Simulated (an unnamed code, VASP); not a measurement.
# Cross-check of Sb (zigzag Sb chain) between VASP and the unnamed code, part 2 of 2

Aim: how closely do two programs agree when they are given the same cell, functional and k mesh? Of the first pair: The structure shown is the start of the unnamed-code relaxation below; VASP solves that cell, so the two are compared at the walk's first step.

VASP 6.6.1 and the unnamed code.

So far: The structure; the unnamed code: relaxation, PBE; VASP: single point, PBE, start cell, pair 1.

**3. VASP: single point, PBE, start cell, pair 1 (continued)**

Level of this step: PBE, zero-moment start; plane waves and PAW (Sb) (VASP).

Numbers of over 12 decimals in the logs are rounded to 6 here.

From OUTCAR (step 3):

```text
ion  position               nearest neighbor table
   1  0.431  0.500  0.000-   2 2.64   2 2.64
   2  0.569  0.500  0.500-   1 2.64   1 2.64

  LATTYP: Found a simple orthorhombic cell.
 ALAT       =     4.6637290000
 B/A-ratio  =     1.6081551908
 C/A-ratio  =     1.9297862290

 Subroutine GETGRP returns: Found  8 space group operations
 (whereof  4 operations were pure point group operations)

The static configuration has the point symmetry C_2v.
 The point group associated with its full space group is D_2h.

 Found     10 irreducible k-points:

   k-points           NKPTS =     10   k-points in BZ     NKDIM =     10   number of bands    NBANDS=     12

   dimension x,y,z NGX =    60 NGY =   50 NGZ =   30
   dimension x,y,z NGXF=   120 NGYF=  100 NGZF=   60

   ENCUT  =  400.0 eV  29.40 Ry    5.42 a.u.  14.68 12.23  7.61*2*pi/ulx,y,z

   NELECT =      10.0000    total number of electrons

 k-points in reciprocal lattice and weights: Automatic mesh
   0.00000000  0.00000000  0.00000000       0.056
   0.00000000  0.00000000  0.05555556       0.111
   0.00000000  0.00000000  0.11111111       0.111
   0.00000000  0.00000000  0.16666667       0.111
   0.00000000  0.00000000  0.22222222       0.111
   0.00000000  0.00000000  0.27777778       0.111
   0.00000000  0.00000000  0.33333333       0.111
   0.00000000  0.00000000  0.38888889       0.111
   0.00000000  0.00000000  0.44444444       0.111
   0.00000000  0.00000000  0.50000000       0.056

 average (electrostatic) potential at core
       1 -94.9893       2 -94.9893

 E-fermi :  -2.3703

 spin component 1
 k-point     1 :       0.0000    0.0000    0.0000
  band No.  band energies     occupation
      1     -13.4346      1.00000
      2      -8.1381      1.00000
      3      -5.7443      1.00000
      4      -4.4808      1.00000
      5      -2.8208      0.99988
      6      -2.0176      0.00086
      7      -0.4884      0.00000
      8       1.0507      0.00000
      9       1.8572      0.00000
     10       2.2261      0.00000
    ...

 k-point     2 :       0.0000    0.0000    0.0556
  band No.  band energies     occupation
      1     -13.4126      1.00000
      2      -8.2442      1.00000
      3      -5.7309      1.00000
      4      -4.4598      1.00000
      5      -2.6681      0.99742
      6      -2.0548      0.00181
      7      -0.5308      0.00000
      8       1.0196      0.00000
      9       1.7674      0.00000
     10       2.3813      0.00000
    ...

 k-point     3 :       0.0000    0.0000    0.1111
  band No.  band energies     occupation
      1     -13.3467      1.00000
      2      -8.5324      1.00000
      3      -5.6855      1.00000
      4      -4.3967      1.00000
      5      -2.2464      0.07740
      6      -2.1679      0.01716
      7      -0.6570      0.00000
      8       0.9370      0.00000
      9       1.6981      0.00000
    ...

 k-point     4 :       0.0000    0.0000    0.1667
  band No.  band energies     occupation
      1     -13.2368      1.00000
      2      -8.9392      1.00000
      3      -5.6006      1.00000
      4      -4.2922      1.00000
      5      -2.3574      0.43576
      6      -1.6296      0.00000
      7      -0.8627      0.00000
      8       0.8531      0.00000
      9       1.7270      0.00000
    ...

 k-point     5 :       0.0000    0.0000    0.2222
  band No.  band energies     occupation
      1     -13.0833      1.00000
      2      -9.4060      1.00000
      3      -5.4741      1.00000
      4      -4.1469      1.00000
      5      -2.6154      0.99263
      6      -1.1359      0.00000
      7      -0.8846      0.00000
      8       0.8234      0.00000
      9       1.8306      0.00000
     10       3.1482      0.00000
    ...

 k-point     6 :       0.0000    0.0000    0.2778
  band No.  band energies     occupation
      1     -12.8862      1.00000
      2      -9.8930      1.00000
      3      -5.3072      1.00000
      4      -3.9621      1.00000
      5      -2.9246      0.99998
      6      -1.4583      0.00000
      7      -0.0624      0.00000
      8       0.8705      0.00000
      9       1.9884      0.00000
     10       3.1460      0.00000
    ...

  Total        1.9615699      0.3890269      2.7949644      0.0000000      0.0000000      0.0000000
  in kB        9.9833728      1.9799451     14.2249182      0.0000000      0.0000000      0.0000000
  external PRESSURE =       8.7294120 kB  Pullay stress =       0.0000000 kB

  energy-cutoff  :      400.00
  volume of cell :      314.80
      direct lattice vectors                 reciprocal lattice vectors
     9.000000000  0.000000000  0.000000000     0.111111111  0.000000000  0.000000000
     0.000000000  7.500000000  0.000000000     0.000000000  0.133333333  0.000000000
     0.000000000  0.000000000  4.663729000     0.000000000  0.000000000  0.214420692

 POSITION                                       TOTAL-FORCE (eV/Angst)
 -----------------------------------------------------------------------------------
      3.88006      3.75000      0.00000        -1.557772      0.000000      0.000000
      5.11994      3.75000      2.33186         1.557772      0.000000      0.000000
 -----------------------------------------------------------------------------------
    total drift:                                0.000047     -0.000000     -0.000066

  FREE ENERGIE OF THE ION-ELECTRON SYSTEM (eV)
  ---------------------------------------------------
  free  energy   TOTEN  =        -6.1841060324 eV

  energy  without entropy=       -6.1687166455  energy(sigma->0) =       -6.17641134

 total charge
# of ion       s       p       d       tot
------------------------------------------
    1        1.206   1.203   0.028   2.437
    2        1.206   1.203   0.028   2.437
--------------------------------------------------
tot          2.412   2.405   0.057   4.874

 magnetization (x)
# of ion       s       p       d       tot
------------------------------------------
    1        0.000   0.000   0.000   0.000
    2        0.000   0.000   0.000   0.000
--------------------------------------------------
tot          0.000   0.000   0.000   0.000

[... 6 further parts left out ...]
```

**4. Differences**

Known differences besides the potentials themselves: the data sets hold 30 valence electrons in the unnamed code (on its default PAW (the set named soft_2) files) and 10 in VASP; the cutoff is 420 eV in the unnamed code and 400 eV in VASP. Total energies have different zeros and are not compared.

Forces (eV/Å; atoms numbered as in POSCAR):

| atom | unnamed code x, y, z | VASP x, y, z |
| --- | --- | --- |
| Sb1 | -1.535, 0.000, 0.000 | -1.558, 0.000, 0.000 |
| Sb2 | 1.535, 0.000, 0.000 | 1.558, 0.000, 0.000 |

The forces differ by 13 meV/Å r.m.s., which is 1.5 % of the r.m.s. force of 0.899 eV/Å (both taken over all components). Moments aren't recorded for both runs of this pair, so they may hold unlike magnetic states.

**5. The unnamed code: relaxation, PBE**

This run makes the geometry at which the two programs are then compared. The cell compared in this pair holds 268.32 Å³, against 314.80 Å³ for the pair before.

The structure compared here is the end of the unnamed-code relaxation.

This is the run of step 2 again, met here at its other cell.

**6. VASP: single point, PBE, cell relaxed in part, pair 2**

The same cell, functional, mesh and smearing now go to VASP, with its own data sets.

File INCAR:

```
SYSTEM = Sb
PREC = Accurate
ENCUT = 500
EDIFF = 1E-06
NELM = 200
ISMEAR = -1
SIGMA = 0.05
LREAL = .FALSE.
ALGO = Normal
GGA = PE
NBANDS = 12
ISPIN = 2
MAGMOM = 0 0
LORBIT = 11
LWAVE = .FALSE.
LCHARG = .FALSE.
ISIF = 2
LASPH = .TRUE.
GGA_COMPAT = .FALSE.
```

File POSCAR:

```
Sb
1.0
    9.0000000000      0.0000000000      0.0000000000
    0.0000000000      7.5000000000      0.0000000000
    0.0000000000      0.0000000000      3.9751723224
Sb
2
Direct
    0.3947720861      0.5000000000      0.0000000000
    0.6052279139      0.5000000000      0.5000000000
```

File KPOINTS:

```
Automatic mesh
0
Gamma
1 1 18
0 0 0
```

Potentials, in the order of the species: Sb (PBE family, release 64).

On the command line:

```bash
mpirun -np 1 vasp_std
```

Output:

```text
[... set-up lines as in an earlier step ...]
 entering main loop
       N       E                     dE             d eps       ncg     rms          rms(c)
DAV:   1     0.434979614196E+02    0.43498E+02   -0.25991E+03   480   0.513E+02
DAV:   2    -0.298511011967E+01   -0.46483E+02   -0.44504E+02   664   0.818E+01
DAV:   3    -0.715487875591E+01   -0.41698E+01   -0.41443E+01   620   0.292E+01
DAV:   4    -0.724994890125E+01   -0.95070E-01   -0.95016E-01   536   0.547E+00
[...]
DAV:  14    -0.713728765649E+01   -0.72325E-05   -0.26852E-06   488   0.104E-02    0.169E-03
DAV:  15    -0.713728998928E+01   -0.23328E-05   -0.85127E-07   480   0.600E-03    0.761E-04
DAV:  16    -0.713729032572E+01   -0.33644E-06   -0.78147E-08   512   0.185E-03
   1 F= -.71372903E+01 E0= -.71333542E+01  d E =-.787223E-02  mag=     0.0000
```

Parts of OUTCAR (step 6):

```text
  Total       -0.0704888      0.3513141      0.0457143      0.0000000      0.0000000      0.0000000
  in kB       -0.4208924      2.0977145      0.2729622      0.0000000      0.0000000      0.0000000
  external PRESSURE =       0.6499281 kB  Pullay stress =       0.0000000 kB

 POSITION                                       TOTAL-FORCE (eV/Angst)
 -----------------------------------------------------------------------------------
      3.55295      3.75000      0.00000        -0.081024      0.000000      0.000000
      5.44705      3.75000      1.98759         0.081024      0.000000      0.000000
 -----------------------------------------------------------------------------------
    total drift:                               -0.000000      0.000000      0.000000

  FREE ENERGIE OF THE ION-ELECTRON SYSTEM (eV)
  ---------------------------------------------------
  free  energy   TOTEN  =        -7.1372903257 eV

  energy  without entropy=       -7.1294180974  energy(sigma->0) =       -7.13335421

 magnetization (x)
# of ion       s       p       d       tot
------------------------------------------
    1       -0.000   0.000   0.000   0.000
    2       -0.000   0.000   0.000   0.000
--------------------------------------------------
tot         -0.000   0.000   0.000   0.000

[... 1 part as in an earlier step ...]

[... 2 further parts left out ...]
[key lines of the parts left out:]
E-fermi :  -2.1451
```

**7. Comparison**

What differs besides the data sets and the points named for the pairs above, as far as they apply: the data sets hold 30 valence electrons in the unnamed code (on its default PAW (the set named soft_2) files) and 10 in VASP; the cutoff is 420 eV in the unnamed code and 500 eV in VASP; the unnamed code's pressure holds a Pulay correction, VASP's none. Total energies have different zeros and are not compared.

Compared:

| quantity | unnamed code | VASP | difference |
| --- | --- | --- | --- |
| pressure (GPa) | 0.03 | 0.06 | -0.04 |

Forces (eV/Å; atoms numbered as in POSCAR):

| atom | unnamed code x, y, z | VASP x, y, z |
| --- | --- | --- |
| Sb1 | -0.002, 0.000, 0.000 | -0.081, 0.000, 0.000 |
| Sb2 | 0.002, 0.000, 0.000 | 0.081, 0.000, 0.000 |

The forces differ by 46 meV/Å r.m.s., where the r.m.s. force is 0.001 eV/Å in the unnamed code and 0.047 eV/Å in VASP: the atoms lie near their places of rest in the unnamed code, so a percentage would say little (all taken over all components).

**8. What came out**

```
r.m.s. force difference (single point, PBE, start cell, pair 1)           : 1.5 % of the r.m.s. force
r.m.s. force difference (single point, PBE, cell relaxed in part, pair 2) : 46 meV/Å
```

What this shows: The r.m.s. force difference is 46 meV/Å (single point, PBE, cell relaxed in part, pair 2), beyond the 12 meV/Å picked in this series as the mark of a large difference. The data sets hold unlike numbers of valence electrons (30 in the unnamed code and 10 in VASP), so part of the differences may come from the potentials. What causes the difference of the single point, PBE, cell relaxed in part, pair 2 pair stays open here. Such differences can come from data sets, numerical settings and the points named under the comparisons, not from the functional's error against experiment.

[Lines on the potential files, build, host, timing and source positions are cut from VASP's logs without a mark.]

[Logs are printed without paths, hosts, clocks, repeated set-up lines and the standing remarks that a program may print on its own settings, such as how far it seeks lower states.]

[Hosts, paths, dates, database ids (printed as entryN), source tags and the programs' standing remarks are cut or masked in the printed files.]

[VASP runs that did not converge can be left out without a line of their own.]
